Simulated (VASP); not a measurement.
Calculation: PBE GGA, VASP's PBE PAW potentials (set 64) (plane waves; VASP).

A VASP calculation is set up with these files.

KPOINTS:
```
Automatic mesh
0
G
  1 1 1
```

**INCAR**
```
# general
SYSTEM     = SbSi63
PREC       = Normal
ENCUT      = 400
LREAL      = Auto
LASPH      = T
ISYM       = 0
NELECT     = 259.0

# electronic loop
EDIFF      = 1E-6
NELM       = 100
NELMIN     = 4
ALGO       = Fast
LMAXMIX    = 4

# smearing
ISMEAR     = 0
SIGMA      = 0.05

# functional
GGA        = PE

# spin
ISPIN      = 2
MAGMOM     = 64*0.0156
NUPDOWN    = 1

# output
LWAVE      = T
LCHARG     = F
LORBIT     = 11

# other
LHYPERFINE = T
```

File POSCAR:
```
SbSi63
1
   10.9370747000     0.0000000000     0.0000000000
    0.0000000000    10.9370747000     0.0000000000
    0.0000000000     0.0000000000    10.9370747000
Si Sb
63 1
Direct
  0.5001103449   0.9998264732   0.0005716982
  0.6259168611   0.1249857943   0.1252386489
  0.7498580983   0.2502067370   0.0009475505
  0.8750301651   0.3740580156   0.1251810838
  0.7499181137   0.0000487090   0.2498102647
  0.8750849171   0.1250816062   0.3740997266
  0.0001459165   0.9996817414   0.0003351261
  0.1259279901   0.1259042915   0.1259108433
  0.2499508598   0.2503520174   0.0001431841
  0.3742450404   0.3742248243   0.1255777783
  0.5001309504   0.4996427559   0.0004884322
  0.6258240264   0.6258593543   0.1252633028
  0.7498567220   0.7503072148   0.9999579951
  0.8741149718   0.8740984040   0.1259328046
  0.2499290239   0.9996148010   0.2498034645
  0.3743330856   0.1256901614   0.3743020162
  0.4995856960   0.2479798518   0.2472102056
  0.6383086042   0.3623551203   0.3619867287
  0.7526844886   0.5008583842   0.2469656433
  0.8747435600   0.6259591959   0.3743105862
  0.5001447557   0.9997238245   0.5004075612
  0.6257914491   0.1254528883   0.6257837782
  0.7525969249   0.2477250166   0.5013538245
  0.8747913106   0.3741381745   0.6259429277
  0.7497481273   0.9994106205   0.7496374754
  0.8740333128   0.1259371207   0.8740711204
  0.0000498089   0.4997414477   0.0006258684
  0.1249468018   0.6259527317   0.1251383533
  0.2497299650   0.7504570896   0.0009797330
  0.3740113733   0.8752037118   0.1251343534
  0.9999585172   0.2503440254   0.2497619134
  0.1255069907   0.3742957511   0.3742373927
  0.2472872364   0.4989486595   0.2471086035
  0.3621413998   0.6383123172   0.3620064700
  0.5012474230   0.7532171241   0.2469024441
  0.6258931609   0.8746905507   0.3743572420
  0.9999942043   0.9996637833   0.5003463675
  0.1248867806   0.1248146838   0.6259043201
  0.2470265145   0.2476112613   0.4996711747
  0.3607070148   0.3613344460   0.6393846741
  0.6383334185   0.6383782590   0.6387319871
  0.7524211654   0.7528761156   0.4996749515
  0.8748869030   0.8750104600   0.6259527471
  0.2499126248   0.0000966074   0.7497237847
  0.3741294829   0.1249918554   0.8751841999
  0.5011317829   0.2475917672   0.7525856513
  0.6258818328   0.3740978814   0.8749286579
  0.7527027449   0.4985601611   0.7526238872
  0.8751301164   0.6259336636   0.8751149589
  0.0005960816   0.7504297219   0.2497471379
  0.1249960740   0.8752711547   0.3740492412
  0.0001781318   0.4996442278   0.5003893682
  0.1252387676   0.6259665169   0.6257410005
  0.2471216903   0.7532090540   0.5012978771
  0.3742268963   0.8747135864   0.6258949900
  0.0006171250   0.2502871456   0.7497613159
  0.1247993550   0.3741135001   0.8754409992
  0.2466429790   0.5009855529   0.7529120991
  0.3741662372   0.6260235241   0.8749524308
  0.4992529150   0.7532148287   0.7526340623
  0.6259253475   0.8752784193   0.8752182897
  0.9997494781   0.7503403501   0.7496620036
  0.1259253356   0.8740887548   0.8740861995
  0.4996810069   0.4992502101   0.5016054781
```

POTCAR, in this order: Si Sb (PBE.64 set). Program: vasp_gam. Read from the step before: WAVECAR.

The resulting files:

### OUTCAR
```
 ion  position               nearest neighbor table
   1  0.500  1.000  0.001-  30 2.37   2 2.37  61 2.37  45 2.38
   2  0.626  0.125  0.125-  17 2.34   3 2.36   5 2.36   1 2.37
   3  0.750  0.250  0.001-   4 2.36   2 2.36  47 2.36  26 2.37
   4  0.875  0.374  0.125-  19 2.34  31 2.36   3 2.36  27 2.37
   5  0.750  0.000  0.250-   2 2.36  36 2.36  14 2.36   6 2.36
   6  0.875  0.125  0.374-  23 2.35  31 2.36   5 2.36  37 2.38
   7  0.000  1.000  0.000-  14 2.38   8 2.38  63 2.38  26 2.39
   8  0.126  0.126  0.126-  15 2.36   9 2.36  31 2.36   7 2.38
   9  0.250  0.250  0.000-  10 2.36  57 2.36   8 2.36  45 2.36
  10  0.374  0.374  0.126-  17 2.36  33 2.36   9 2.36  11 2.38
  11  0.500  0.500  0.000-  10 2.38  12 2.38  47 2.38  59 2.39
  12  0.626  0.626  0.125-  19 2.36  35 2.36  13 2.36  11 2.38
  13  0.750  0.750  1.000-  61 2.36  12 2.36  14 2.36  49 2.36
  14  0.874  0.874  0.126-  50 2.36   5 2.36  13 2.36   7 2.38
  15  0.250  1.000  0.250-  30 2.36  51 2.36   8 2.36  16 2.37
  16  0.374  0.126  0.374-  39 2.37  17 2.37  15 2.37  21 2.39
  17  0.500  0.248  0.247-  18 2.33   2 2.34  10 2.36  16 2.37
  18  0.638  0.362  0.362-  19 2.33  17 2.33  23 2.34  64 2.62
  19  0.753  0.501  0.247-  18 2.33   4 2.34  12 2.36  20 2.37
  20  0.875  0.626  0.374-  19 2.37  42 2.37  50 2.37  52 2.39
  21  0.500  1.000  0.500-  55 2.38  22 2.38  36 2.38  16 2.39
  22  0.626  0.125  0.626-  23 2.36  46 2.36  25 2.36  21 2.38
  23  0.753  0.248  0.501-  18 2.34   6 2.35  24 2.36  22 2.36
  24  0.875  0.374  0.626-  23 2.36  48 2.36  56 2.36  52 2.38
  25  0.750  0.999  0.750-  43 2.36  61 2.36  22 2.36  26 2.37
  26  0.874  0.126  0.874-  56 2.37  25 2.37   3 2.37   7 2.39
  27  0.000  0.500  0.001-   4 2.37  57 2.37  28 2.37  49 2.38
  28  0.125  0.626  0.125-  33 2.35  50 2.36  29 2.36  27 2.37
  29  0.250  0.750  0.001-  30 2.36  28 2.36  63 2.36  59 2.37
  30  0.374  0.875  0.125-  35 2.34  15 2.36  29 2.36   1 2.37
  31  1.000  0.250  0.250-   4 2.36  32 2.36   8 2.36   6 2.36
  32  0.126  0.374  0.374-  33 2.36  39 2.36  31 2.36  52 2.38
  33  0.247  0.499  0.247-  34 2.34  28 2.35  10 2.36  32 2.36
  34  0.362  0.638  0.362-  35 2.34  33 2.34  54 2.34  64 2.63
  35  0.501  0.753  0.247-  34 2.34  30 2.34  12 2.36  36 2.36
  36  0.626  0.875  0.374-  35 2.36  42 2.36   5 2.36  21 2.38
  37  1.000  1.000  0.500-  43 2.37  38 2.37  51 2.37   6 2.38
  38  0.125  0.125  0.626-  39 2.34  44 2.36  56 2.36  37 2.37
  39  0.247  0.248  0.500-  40 2.33  38 2.34  32 2.36  16 2.37
  40  0.361  0.361  0.639-  39 2.33  58 2.33  46 2.33  64 2.62
  41  0.638  0.638  0.639-  42 2.33  60 2.33  48 2.34  64 2.62
  42  0.752  0.753  0.500-  41 2.33  43 2.34  36 2.36  20 2.37
  43  0.875  0.875  0.626-  42 2.34  25 2.36  62 2.36  37 2.37
  44  0.250  0.000  0.750-  55 2.36  38 2.36  63 2.36  45 2.37
  45  0.374  0.125  0.875-  46 2.35   9 2.36  44 2.37   1 2.38
  46  0.501  0.248  0.753-  40 2.33  45 2.35  47 2.36  22 2.36
  47  0.626  0.374  0.875-  48 2.36  46 2.36   3 2.36  11 2.38
  48  0.753  0.499  0.753-  41 2.34  49 2.35  24 2.36  47 2.36
  49  0.875  0.626  0.875-  48 2.35  62 2.36  13 2.36  27 2.38
  50  0.001  0.750  0.250-  28 2.36  51 2.36  14 2.36  20 2.37
  51  0.125  0.875  0.374-  54 2.35  15 2.36  50 2.36  37 2.37
  52  0.000  0.500  0.500-  24 2.38  53 2.38  32 2.38  20 2.39
  53  0.125  0.626  0.626-  58 2.36  54 2.36  62 2.36  52 2.38
  54  0.247  0.753  0.501-  34 2.34  51 2.35  55 2.36  53 2.36
  55  0.374  0.875  0.626-  54 2.36  60 2.36  44 2.36  21 2.38
  56  0.001  0.250  0.750-  24 2.36  38 2.36  57 2.36  26 2.37
  57  0.125  0.374  0.875-  58 2.34   9 2.36  56 2.36  27 2.37
  58  0.247  0.501  0.753-  40 2.33  57 2.34  53 2.36  59 2.37
  59  0.374  0.626  0.875-  60 2.37  58 2.37  29 2.37  11 2.39
  60  0.499  0.753  0.753-  41 2.33  61 2.35  55 2.36  59 2.37
  61  0.626  0.875  0.875-  60 2.35  25 2.36  13 2.36   1 2.37
  62  1.000  0.750  0.750-  43 2.36  53 2.36  63 2.36  49 2.36
  63  0.126  0.874  0.874-  29 2.36  62 2.36  44 2.36   7 2.38
  64  0.500  0.499  0.502-  40 2.62  41 2.62  18 2.62  34 2.63
 Subroutine IBZKPT returns following result:
 Found      1 irreducible k-points:

 Following reciprocal coordinates:
            Coordinates               Weight
  0.000000  0.000000  0.000000      1.000000
   k-points           NKPTS =      1   k-points in BZ     NKDIM =      1   number of bands    NBANDS=    162
   number of dos      NEDOS =    301   number of ions     NIONS =     64
   total plane-waves  NPLWV = 157464
   dimension x,y,z NGX =    54 NGY =   54 NGZ =   54
...
```

File OSZICAR:
```
       N       E                     dE             d eps       ncg     rms          rms(c)
DAV:   1    -0.325674757332E+03   -0.32567E+03   -0.11205E-05   800   0.647E-03    0.255E-03
RMM:   2    -0.325674757629E+03   -0.29722E-06   -0.11843E-06   395   0.197E-03    0.150E-03
RMM:   3    -0.325674757733E+03   -0.10434E-06   -0.53332E-07   438   0.115E-03    0.105E-03
RMM:   4    -0.325674757766E+03   -0.33149E-07   -0.22288E-07   350   0.807E-04
   1 F= -.32567476E+03 E0= -.32566183E+03  d E =-.258477E-01  mag=     1.0000
```

File OUTCAR:
```
------------------------ aborting loop because EDIFF is reached ----------------------------------------
  FORCE on cell =-STRESS in cart. coord.  units (eV):
  Direction    XX          YY          ZZ          XY          YZ          ZX
  --------------------------------------------------------------------------------------
  Total       28.2763008     28.4108949     28.5530381      0.1136148     -0.0477160     -0.0639061
  in kB       34.6281779     34.7930067     34.9670804      0.1391367     -0.0584348     -0.0782618
  external PRESSURE =      34.7960883 kB  Pullay stress =       0.0000000 kB
  volume of cell :     1308.29
      direct lattice vectors                 reciprocal lattice vectors
    10.937074700  0.000000000  0.000000000     0.091432127  0.000000000  0.000000000
     0.000000000 10.937074700  0.000000000     0.000000000  0.091432127  0.000000000
     0.000000000  0.000000000 10.937074700     0.000000000  0.000000000  0.091432127
 POSITION                                       TOTAL-FORCE (eV/Angst)
 -----------------------------------------------------------------------------------
      5.46974     10.93518      0.00625         0.009912     -0.002565      0.005576
      6.84570      1.36698      1.36974         0.009019      0.002160     -0.003869
      8.20125      2.73653      0.01036        -0.011739      0.008693      0.002721
      9.57027      4.09110      1.36911        -0.003182     -0.006797     -0.001790
      8.20191      0.00053      2.73219        -0.013106     -0.008854     -0.001690
      9.57087      1.36803      4.09156        -0.006823      0.004339     -0.002092
      0.00160     10.93359      0.00367         0.009717     -0.003914      0.002509
      1.37728      1.37702      1.37710        -0.010198     -0.008244     -0.010272
      2.73373      2.73812      0.00157        -0.010730      0.004837      0.005399
      4.09315      4.09292      1.37345        -0.000292     -0.000686      0.007613
      5.46997      5.46463      0.00534         0.013509     -0.004365      0.001569
      6.84468      6.84507      1.37001         0.003232      0.002313      0.013527
      8.20124      8.20617     10.93662        -0.011823      0.004383      0.008742
      9.56026      9.56008      1.37734         0.011657      0.010786     -0.009335
      2.73349     10.93286      2.73212        -0.009656     -0.002266     -0.001834
      4.09411      1.37468      4.09377        -0.006293      0.006177     -0.006661
      5.46401      2.71217      2.70376         0.006844     -0.006628     -0.007715
      6.98123      3.96311      3.95908         0.007941     -0.021557     -0.014360
      8.23217      5.47793      2.70108        -0.013755     -0.009806     -0.003871
      9.56714      6.84616      4.09386        -0.014339      0.004035     -0.005200
      5.47012     10.93405      5.47299         0.015697     -0.000164      0.008124
      6.84433      1.37209      6.84424         0.000430      0.009016      0.004847
      8.23121      2.70939      5.48334        -0.013375      0.005664     -0.002135
      9.56766      4.09198      6.84598        -0.010123     -0.000924      0.001400
      8.20005     10.93063      8.19884        -0.010339     -0.001643     -0.001973
      9.55937      1.37738      9.55978         0.010906     -0.006711      0.011978
      0.00054      5.46571      0.00685         0.005150     -0.002278      0.003488
      1.36655      6.84609      1.36865         0.001908      0.009288     -0.000105
      2.73132      8.20781      0.01072        -0.007106      0.002747      0.001843
      4.09059      9.57217      1.36860        -0.006071      0.000707      0.002002
     10.93662      2.73803      2.73166         0.014952      0.006035     -0.000051
      1.37268      4.09370      4.09306         0.008588     -0.006622      0.001731
      2.70460      5.45704      2.70265        -0.013594     -0.007228     -0.007896
      3.96077      6.98127      3.95929        -0.017017      0.008418     -0.010440
      5.48218      8.23799      2.70039         0.009458      0.002831     -0.003042
      6.84544      9.56656      4.09437         0.001952     -0.011597     -0.002670
     10.93701     10.93340      5.47233         0.008857     -0.003922      0.007810
      1.36590      1.36511      6.84556        -0.006398      0.002673      0.016585
      2.70175      2.70814      5.46494        -0.013581     -0.000319      0.001427
      3.94508      3.95194      6.99300         0.000402     -0.006437     -0.009646
      6.98150      6.98199      6.98586         0.010600      0.017443      0.006118
      8.22929      8.23426      5.46498        -0.006251      0.007295     -0.000125
      9.56870      9.57005      6.84609         0.002929      0.004134      0.010873
      2.73331      0.00106      8.19979        -0.009328     -0.008546     -0.003668
      4.09188      1.36705      9.57195        -0.004228      0.004550     -0.004100
      5.48092      2.70793      8.23109         0.011079      0.002072     -0.002825
      6.84532      4.09154      9.56916         0.002651     -0.000009     -0.009564
      8.23237      5.45279      8.23150        -0.013111      0.001695     -0.006003
      9.57136      6.84588      9.57120        -0.003049      0.003167     -0.000906
      0.00652      8.20751      2.73150         0.006095      0.001969     -0.001221
      1.36709      9.57291      4.09100        -0.000056     -0.000660     -0.002810
      0.00195      5.46465      5.47280         0.010991     -0.005344      0.007955
      1.36975      6.84624      6.84378         0.014158     -0.001867      0.006100
      2.70279      8.23790      5.48273        -0.015053      0.007675     -0.000392
      4.09295      9.56681      6.84546         0.001122     -0.011422      0.002668
      0.00675      2.73741      8.20020         0.012263      0.004727     -0.004128
      1.36494      4.09171      9.57476        -0.001726     -0.003448     -0.001382
      2.69755      5.47932      8.23466        -0.005255     -0.012300     -0.006808
      4.09228      6.84687      9.56942        -0.009865      0.003717     -0.013740
      5.46037      8.23797      8.23161         0.015980      0.006317      0.001743
      6.84579      9.57299      9.57233         0.005532      0.002211      0.002876
     10.93433      8.20653      8.19911         0.018785     -0.000271     -0.004666
      1.37725      9.55997      9.55995        -0.009162      0.011439      0.012675
      5.46505      5.46034      5.48610         0.024313     -0.006117      0.009085
 -----------------------------------------------------------------------------------
    total drift:                                0.004902     -0.022827      0.071314
  FREE ENERGIE OF THE ION-ELECTRON SYSTEM (eV)
  ---------------------------------------------------
  free  energy   TOTEN  =      -325.6747577663 eV

  energy  without entropy=     -325.6489100838  energy(sigma->0) =     -325.66183393

 total charge

# of ion       s       p       d       tot
------------------------------------------
    1        0.756   0.945   0.000   1.700
    2        0.738   0.954   0.000   1.692
    3        0.739   0.950   0.000   1.689
    4        0.738   0.955   0.000   1.693
    5        0.739   0.950   0.000   1.689
    6        0.742   0.950   0.000   1.692
    7        0.745   0.937   0.000   1.683
    8        0.739   0.948   0.000   1.687
    9        0.739   0.950   0.000   1.689
   10        0.738   0.951   0.000   1.689
   11        0.748   0.940   0.000   1.688
   12        0.739   0.950   0.000   1.688
   13        0.739   0.950   0.000   1.689
   14        0.738   0.949   0.000   1.687
   15        0.739   0.950   0.000   1.689
   16        0.744   0.945   0.000   1.688
   17        0.738   0.958   0.000   1.696
   18        0.749   0.938   0.000   1.687
   19        0.738   0.958   0.000   1.696
   20        0.744   0.945   0.000   1.689
...
```
(Selected blocks of OUTCAR.)

The cell is charged, with a uniform compensating background.  The supercell is sampled at Γ alone, which is coarse: total energies, pressure and levels can be off, energies of defects by several tenths of an eV.

The cell is a supercell with a defect, built from Si (diamond): Sb_Si, charge -2. Sb is a shallow donor in silicon, so the extra electrons sit in conduction-band states spread over the cell, not in a localised defect level. This is no bound charge state of the defect, and the total energy and pressure aren't those of an isolated one.
